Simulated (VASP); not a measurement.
VASP runs on BaTi2As2O (space group P4/mmm) share one base input (LDA (Ceperley-Alder, Perdew-Zunger), plane waves, VASP's LDA PAW potentials (set 64)) and change the settings named in each case.

**INCAR**
```
SYSTEM = BaTi2As2O
PREC = Accurate; ENCUT = 400; LREAL = .FALSE.
LASPH = .TRUE.
EDIFF = 1E-6; NELM = 100; ALGO = Normal
LMAXMIX = 4
ISMEAR = -1; SIGMA = 0.1
ISIF = 2
LWAVE = .FALSE.; LCHARG = .FALSE.
```

POSCAR:
```
BaTi2As2O
1
    4.0649700000     0.0000000000     0.0000000000
    0.0000000000     4.0649700000     0.0000000000
    0.0000000000     0.0000000000     7.3673900000
Ba Ti As O
1 2 2 1
Direct
  0.5000000000   0.5000000000   0.5000000000
  0.0000000000   0.5000000000   0.0000000000
  0.5000000000   0.0000000000   0.0000000000
  0.0000000000   0.0000000000   0.2430000000
  0.0000000000   0.0000000000   0.7570000000
  0.5000000000   0.5000000000   0.0000000000
```

KPOINTS:
```
Automatic
0
Gamma
 6 6 3
```

POTCAR, in this order: Ba_sv Ti_sv As O (LDA.64 set). Program: vasp_std.

```csv
change,E(σ→0) (eV/atom),pressure (GPa),largest force (eV/Å),−TS (eV)
base run,-7.6368,-7.46,0.363,-0.1237
"GGA = PS, POTCAR Ba_sv Ti_sv As O (PBE.64 set)",-7.3414,-4.87,0.222,-0.1204
"GGA_COMPAT = .FALSE., LNONCOLLINEAR = .TRUE., LSORBIT = .TRUE., MAGMOM = 0.0 0.0 0.0 0.0 0.0 0.0 0.0 0.0 0.0 0.0 0.0 0.0 0.0 0.0 0.0 0.0 0.0 0.0, program vasp_ncl",-7.6776,-7.47,0.360,-0.1240
KPOINTS 4×4×2 Γ-centred mesh,-7.6216,-7.47,0.340,-0.1409
"LDAU = .TRUE., LDAUJ = 0 0 0 0, LDAUL = -1 2 -1 -1, LDAUTYPE = 2, LDAUU = 0 8.0 0 0",-5.7401,-1.05,0.263,-0.0852
```
 Energies of different potentials or functionals have different zeros.  Unless said otherwise, spin-orbit coupling is left out, though it shifts the bands of the heavy elements here. At 400 eV the pressure can carry a Pulay error. No run tried a magnetic state: the collinear ones are not spin-polarised, and the spin-orbit one starts from zero moments. With U = 8 eV on Ti, a large value, a magnetic state may well lie lower, so that row shows the non-magnetic state only.

Left out are runs that ran out of time, are held back, or changed the cell or the kind of run, fixed moments of cells without a moment, rows past the twelfth, gaps on odd meshes, pressures of charged cells and columns that move by less than the noise.

The structure comes from a computed database's BaTi2As2O entry (P4/mmm); how it stands against other phases isn't given here. The cell was not relaxed at this level, forces remain on its atoms.
